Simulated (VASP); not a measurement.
Input:

```yaml
crystal:
  lattice:
    - [0.00000, 2.69503, 2.69503]
    - [2.69503, 0.00000, 2.69503]
    - [2.69503, 2.69503, 0.00000]
  atoms:
    - { symbol: Ga, position: [0.00000, 0.00000, 0.00000] }
    - { symbol: P, position: [0.25000, 0.25000, 0.25000] }
```

Computed with LDA (Ceperley-Alder, Perdew-Zunger), VASP's LDA PAW potentials (set 64) (plane waves; VASP 6.6.1). Numerical set-up: 400 eV cut-off, 9×9×9 Γ-centred mesh, Gaussian smearing of 0.010 eV, potentials Ga_d P.

The dielectric response may not be converged in the k-mesh; for small gaps it tends to come out too large.

Question: The job: GaP (space group F-43m), 2 atoms, LDA, DFPT for ε and Born charges (response to electric fields only, no phonon modes), 400 eV, 9×9×9 Γ-centred mesh. Roughly how much core time does it take on a busy server core?

Answer: About 7 core-minutes (one run on a shared machine, a rough figure). It had 35 irreducible k-points, 13 bands, up to 725 plane waves and 144 electronic steps.

The structure comes from a computed database's GaP entry (F-43m); how it stands against other phases isn't given here. It was relaxed first.
